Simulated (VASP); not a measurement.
# DyBe2F2 (P6/mmm) in VASP: a series of runs

The runs below take DyBe2F2 through relaxation of cell and atoms, single point, with PBE.

Everything below comes from runs of VASP 6.6.1. Logs are shortened: lines on timing, memory, paths and dates and some standing lists are left out, and cuts for length are marked.

### 1 The cell of the first run

Symmetry: P6/mmm, No. 191, hexagonal system. The conventional cell has a = 3.773 Å, b = 3.773 Å, c = 5.296 Å, α = 90.00°, β = 90.00°, γ = 120.00°. Dy (site symmetry 6/mmm) has 2 Be at 1.70 Å and 6 F at 2.18 Å within 2.3 Å. Within 2.3 Å of Be (site symmetry 6mm) lie 1 Dy at 1.70 Å and 1 Be at 1.90 Å. Within 2.9 Å of F (site symmetry -6m2) lie 3 Dy at 2.18 Å and 3 F at 2.18 Å and 6 Be at 2.76 Å.

The cell was built from a structure type or drawn by symmetry, and may not be a known phase.

### 2 Relaxation of cell and atoms, PBE

INCAR reads:

```
PREC     = Accurate       # precision mode
ENCUT    = 600            # plane-wave cutoff, eV
EDIFF    = 1E-7           # SCF threshold, eV
ISMEAR   = 0              # smearing method
SIGMA    = 0.1            # smearing width, eV
LREAL    = F              # projectors in reciprocal space
LASPH    = T              # aspherical terms in the spheres
NELM     = 200            # most SCF steps
ALGO     = Normal         # electronic algorithm
ISIF     = 3              # what is computed and relaxed
LWAVE    = F              # write WAVECAR
LCHARG   = F              # write CHGCAR
GGA      = PE             # functional
IBRION   = 2              # ionic algorithm
NSW      = 90             # ionic steps
EDIFFG   = -0.04          # ionic threshold
GGA_COMPAT= F            
NELMIN   = 4            
LMAXMIX  = 6              # l up to which the mixer works
```

KPOINTS reads:

```
regular mesh
0
Gamma
  6 6 4
```

POSCAR reads:

```
DyBe2F2
1.0
    3.7731273400      0.0000000000      0.0000000000
   -1.8865636700      3.2676241300      0.0000000000
    0.0000000000      0.0000000000      5.2963814600
Dy Be F
1 2 2
Direct
    0.0000000000      0.0000000000      0.5000000000
    0.0000000000      0.0000000000      0.8203660300
    0.0000000000      0.0000000000      0.1796339700
    0.3333333300      0.6666666700      0.5000000000
    0.6666666700      0.3333333300      0.5000000000
```

Potentials or basis: VASP PAW PBE potentials, release 64 (Dy_3, Be, F), 4f in core.

Started as:

```bash
> cat potpaw_PBE.64/Dy_3/POTCAR potpaw_PBE.64/Be/POTCAR potpaw_PBE.64/F/POTCAR > POTCAR
> mpirun -np 1 vasp_std > vasp.out
```

OUTCAR:

```text
PREC = Accurate
   ENCUT = 600
   EDIFF = 1E-7
   ISMEAR = 0
   LREAL = F
   LASPH = T
   NELM = 200
   ISIF = 3
   GGA = PE
   IBRION = 2
   NSW = 90
   EDIFFG = -0.04
   NELMIN = 4

 ion  position               nearest neighbor table
   1  0.000  0.000  0.500-   2 1.70   3 1.70   4 2.18   5 2.18   5 2.18   4 2.18   5 2.18   4 2.18

   2  0.000  0.000  0.820-   1 1.70   3 1.90
   3  0.000  0.000  0.180-   1 1.70   2 1.90
   4  0.333  0.667  0.500-   1 2.18   1 2.18   1 2.18
   5  0.667  0.333  0.500-   1 2.18   1 2.18   1 2.18

  LATTYP: Found a hexagonal cell.
 ALAT       =     3.7731273400
 C/A-ratio  =     1.4037112938

  Lattice vectors:

 A1 = (   3.7731273400,   0.0000000000,   0.0000000000)
 A2 = (  -1.8865636700,   3.2676241300,   0.0000000000)
 A3 = (   0.0000000000,   0.0000000000,   5.2963814600)

Analysis of symmetry for initial positions (statically):
=====================================================================
 Subroutine PRICEL returns:
 Original cell was already a primitive cell.

 Routine SETGRP: Setting up the symmetry group for a
 hexagonal supercell.

 Subroutine GETGRP returns: Found 24 space group operations
 (whereof 24 operations were pure point group operations)
 out of a pool of 24 trial point group operations.

The static configuration has the point symmetry D_6h.

Analysis of symmetry for dynamics (positions and initial velocities):
=====================================================================
 Subroutine PRICEL returns:
 Original cell was already a primitive cell.

 Routine SETGRP: Setting up the symmetry group for a
 hexagonal supercell.

 Subroutine GETGRP returns: Found 24 space group operations
 (whereof 24 operations were pure point group operations)
 out of a pool of 24 trial point group operations.

The dynamic configuration has the point symmetry D_6h.

 Subroutine INISYM returns: Found 24 space group operations
 (whereof 24 operations are pure point group operations),
 and found     1 'primitive' translations

----------------------------------------------------------------------------------------

                                     Primitive cell

  volume of cell :      65.2999

  direct lattice vectors                    reciprocal lattice vectors
     3.773127340  0.000000000  0.000000000     0.265032136  0.153016375  0.000000000
    -1.886563670  3.267624130  0.000000000     0.000000000  0.306032750  0.000000000
     0.000000000  0.000000000  5.296381460     0.000000000  0.000000000  0.188808153

  length of vectors
     3.773127340  3.773127342  5.296381460     0.306032751  0.306032750  0.188808153

  position of ions in fractional coordinates (direct lattice)
     0.000000000  0.000000000  0.500000000
     0.000000000  0.000000000  0.820366030
     0.000000000  0.000000000  0.179633970
     0.333333330  0.666666670  0.500000000
     0.666666670  0.333333330  0.500000000

  ion indices of the primitive-cell ions
   primitive index   ion index
                 1           1
                 2           2
                 3           3
                 4           4
                 5           5

----------------------------------------------------------------------------------------

 KPOINTS: regular mesh

Automatic generation of k-mesh.
 Grid dimensions read from file:
 generate k-points for:    6    6    4

 Generating k-lattice:

  Cartesian coordinates                     Fractional coordinates (reciprocal lattice)
     0.044172023  0.025502729  0.000000000     0.166666667  0.000000000  0.000000000
     0.000000000  0.051005458  0.000000000     0.000000000  0.166666667  0.000000000
     0.000000000  0.000000000  0.047202038     0.000000000  0.000000000  0.250000000

  Length of vectors
     0.051005458  0.051005458  0.047202038

  Shift w.r.t. Gamma in fractional coordinates (k-lattice)
     0.000000000  0.000000000  0.000000000

 Subroutine IBZKPT returns following result:
 ===========================================

 Found     21 irreducible k-points:

 Following reciprocal coordinates:
            Coordinates               Weight
  0.000000  0.000000  0.000000      1.000000
  0.166667  0.000000  0.000000      6.000000
  0.333333 -0.000000  0.000000      6.000000
  0.500000 -0.000000  0.000000      3.000000
  0.166667  0.166667  0.000000      6.000000
  0.333333  0.166667  0.000000     12.000000
[... 13 lines left out ...]
  0.333333  0.166667  0.500000     12.000000
  0.333333  0.333333  0.500000      2.000000
   k-points           NKPTS =     21   k-points in BZ     NKDIM =     21   number of bands    NBANDS=     17
   number of dos      NEDOS =    301   number of ions     NIONS =      5
   total plane-waves  NPLWV =  37800
   dimension x,y,z NGX =    30 NGY =   30 NGZ =   42
   dimension x,y,z NGXF=    60 NGYF=   60 NGZF=   84
   ions per type =               1   2   2
   NGX,Y,Z   is equivalent  to a cutoff of  13.22, 13.22, 13.18 a.u.
   NGXF,Y,Z  is equivalent  to a cutoff of  26.44, 26.44, 26.37 a.u.
 SYSTEM =  unknown system
   PREC   = accura    normal or accurate (medium, high low for compatibility)
   ISTART =      0    job   : 0-new  1-cont  2-samecut
   ICHARG =      2    charge: 1-file 2-atom 10-const
   ISPIN  =      1    spin polarized calculation?
   LNONCOLLINEAR =      F non collinear calculations
   LSORBIT =      F    spin-orbit coupling
   LASPH  =      T    aspherical Exc in radial PAW
   ENCUT  =  600.0 eV  44.10 Ry    6.64 a.u.   7.54  7.54 10.58*2*pi/ulx,y,z
   NELM   =    200;   NELMIN=  4; NELMDL= -5     # of ELM steps
   EDIFF  = 0.1E-06   stopping-criterion for ELM
   LREAL  =      F    real-space projection
   EDIFFG = -.4E-01   stopping-criterion for IOM
   NSW    =     90    number of steps for IOM
   IBRION =      2    ionic relax: 0-MD 1-quasi-New 2-CG
   NFREE  =      1    steps in history (QN), initial steepest desc. (CG)
   ISIF   =      3    stress and relaxation
   ISYM   =      2    0-nonsym 1-usesym 2-fastsym
   POTIM  = 0.5000    time-step for ionic-motion
   TEBEG  =    0.0;   TEEND  =   0.0 temperature during run
   PSTRESS=    0.0 pullay stress
   NELECT =      27.0000    total number of electrons
   NUPDOWN=      -1.0000    fix difference up-down
   EMIN   =  10.00;   EMAX   =-10.00  energy-range for DOS
   EFERMI =   0.00;   METHOD = LEGACY
   ISMEAR =     0;   SIGMA  =   0.10  broadening in eV -4-tet -1-fermi 0-gaus
   EFERMI_NEDOS =   21; number of points for ismear=-14 and -15
   IALGO  =     38    algorithm
   IMIX   =      4    mixing-type and parameters
     AMIX     =   0.40;   BMIX     =  1.00
     AMIX_MAG =   1.60;   BMIX_MAG =  1.00
  volume/ion in A,a.u.               =      13.06        88.13
  Fermi-wavevector in a.u.,A,eV,Ry     =   1.219622  2.304751 20.238355  1.487477
  Thomas-Fermi vector in A             =   2.354867
   LORBIT       =      0    0 simple, 1 ext, 2 COOP (PROOUT), +10 PAW based schemes
   GGA     = PE    functional components
   LHFCALC =     F    Hartree Fock is set to
   AEXX    =    0.0000 exact exchange contribution
   IVDW    =     0    specifies the selected vdW correction
   LEPSILON=     F    determine dielectric tensor
   LRPA    =     F    only Hartree local field effects (RPA)
 conjugate gradient relaxation of ions
 non-spin polarized calculation
 Gauss-broadening in eV      SIGMA  =   0.10
  energy-cutoff  :      600.00
  volume of cell :       65.30
 maximum number of plane-waves:      2196
   NGX = 15   NGY = 15   NGZ = 21

--------------------------------------- Ionic step        1  -------------------------------------------

 number of electron      27.0000026 magnetization

 Free energy of the ion-electron system (eV)
  ---------------------------------------------------
  ext. energy  EPLUGINS =         0.00000000
  ---------------------------------------------------
  free energy    TOTEN  =        -8.84509467 eV

  energy without entropy =       -8.81265271  energy(sigma->0) =       -8.82887369

 E-fermi :   2.6977     XC(G=0):  -9.7551

 val. band max:        2.6562393655   @ k =   0.3333  -0.0000   0.2500
 cond. band min:       2.7391433266   @ k =   0.5000  -0.0000   0.2500
 fundamental gap:      0.0829039611
 Fermi energy:         2.6977419307

 k-point     1 :       0.0000    0.0000    0.0000
  band No.  band energies     occupation
      1     -22.6574      2.00000
      2     -21.8844      2.00000
      3     -20.7051      2.00000
      4     -19.5743      2.00000
      5     -19.5743      2.00000
      6      -5.8685      2.00000
[... 9 lines left out ...]
     16       6.6539      0.00000
     17       6.6944      0.00000
[... 434 lines left out ...]
  energy  without entropy=       -8.8126527067  energy(sigma->0) =       -8.82887369

--------------------------------------- Ionic step        2  -------------------------------------------

 number of electron      26.9999955 magnetization

 E-fermi :  -0.4306     XC(G=0):  -7.2818

 val. band max:       -0.4312659229   @ k =   0.3333  -0.0000   0.5000
 cond. band min:      -0.4215680419   @ k =   0.3333  -0.0000   0.2500
 fundamental gap:      0.0096978810
 Fermi energy:        -0.4305574756

 k-point     1 :       0.0000    0.0000    0.0000
  band No.  band energies     occupation
      1     -25.4910      2.00000
      2     -25.2442      2.00000
      3     -25.1390      2.00000
      4     -25.1390      2.00000
      5     -24.4045      2.00000
      6      -8.3799      2.00000
[... 9 lines left out ...]
     16       1.1840      0.00000
     17       2.2410      0.00000
[... 469 lines left out ...]
  FREE ENERGIE OF THE ION-ELECTRON SYSTEM (eV)
  ---------------------------------------------------
  free  energy   TOTEN  =       -15.3447589093 eV

  energy  without entropy=      -15.3291006023  energy(sigma->0) =      -15.33692976

[... ionic steps 4 to 8 ...]

--------------------------------------- Ionic step        9  -------------------------------------------

 number of electron      27.0000042 magnetization

------------------------ aborting loop because EDIFF is reached ----------------------------------------

  FORCE on cell =-STRESS in cart. coord.  units (eV):
  Direction    XX          YY          ZZ          XY          YZ          ZX
  --------------------------------------------------------------------------------------
  -------------------------------------------------------------------------------------
  Total        0.5530812      0.5530812      3.2623828      0.0000000      0.0000000      0.0000000
  in kB        9.0540429      9.0540429     53.4058150      0.0000000      0.0000000      0.0000000
  external PRESSURE =      23.8379669 kB  Pullay stress =       0.0000000 kB
[... 63 lines left out ...]
  energy  without entropy=      -20.3293307887  energy(sigma->0) =      -20.33482056

--------------------------------------- Ionic step       11  -------------------------------------------

 number of electron      27.0000041 magnetization

 Free energy of the ion-electron system (eV)
  ---------------------------------------------------
  ext. energy  EPLUGINS =         0.00000000
  ---------------------------------------------------
  free energy    TOTEN  =       -20.38405766 eV

  energy without entropy =      -20.37321187  energy(sigma->0) =      -20.37863476

 E-fermi :   1.1934     XC(G=0):  -8.1741

 val. band max:        1.1215369256   @ k =   0.3333   0.1667   0.5000
 cond. band min:       1.4212127273   @ k =   0.3333   0.1667   0.0000
 fundamental gap:      0.2996758017
 Fermi energy:         1.1933807675

 k-point     1 :       0.0000    0.0000    0.0000
  band No.  band energies     occupation
      1     -24.1025      2.00000
      2     -22.6453      2.00000
      3     -22.1640      2.00000
      4     -22.0976      2.00000
      5     -22.0976      2.00000
      6      -7.1008      2.00000
[... 9 lines left out ...]
     16       4.2433      0.00000
     17       4.7181      0.00000
[... 430 lines left out ...]
  FREE ENERGIE OF THE ION-ELECTRON SYSTEM (eV)
  ---------------------------------------------------
  free  energy   TOTEN  =       -20.3840576575 eV

  energy  without entropy=      -20.3732118699  energy(sigma->0) =      -20.37863476

 reached required accuracy - stopping structural energy minimisation
```

Run time: 4.9 min. Hardware: 1 thread of Intel Xeon Platinum 8488C (Sapphire Rapids), shared host; peak memory 0.22 GiB.

What came out:

```
Free energy                           : -20.3841 eV
Relaxed volume                        : 20.12 Å³/atom
Relaxed cell                          : a = 3.972 Å, b = 3.972 Å, c = 7.363 Å, α = 90.00°, β = 90.00°, γ = 120.00°
Space group after relaxing (to 0.1 Å) : P6/mmm (No. 191)
Pressure after relaxing               : -0.1 GPa
Largest force after relaxing          : 0.015 eV/Å
Band gap on the k mesh                : zero (an odd number of electrons rules out a gap without spin polarisation)
```

Forces in eV/Å, atoms in the order of the input:
```
Dy   0.000  0.000  0.000
Be   0.000  0.000 -0.015
Be   0.000  0.000  0.015
F    0.000  0.000  0.000
F    0.000  0.000  0.000
```

Stress tensor (GPa, compression positive):
```
-0.02  0.00  0.00
 0.00 -0.02  0.00
 0.00  0.00 -0.18
```

Final structure:
```
Dy Be F
1.0
     3.97232    0.00000    0.00000
    -1.98616    3.44013    0.00000
     0.00000    0.00000    7.36327
Dy Be F
1 2 2
Direct
  0.00000 0.00000 0.50000
  0.00000 0.00000 0.86583
  0.00000 0.00000 0.13417
  0.33333 0.66667 0.50000
  0.66667 0.33333 0.50000
```

Caveat: the volume moved by over 15 % at a fixed basis, so the end points are rough; spin-orbit coupling is left out, which moves the levels of the heavy elements; the 4f electrons are frozen in the core, so they carry no moment and show no levels; an odd number of electrons without spin polarisation forces a metal; a magnetic or distorted state may lie lower; the run has no spin polarisation.

[end of part 1 of 2]

The gap in the log of VASP goes by the Fermi energy; the results here count the filled bands.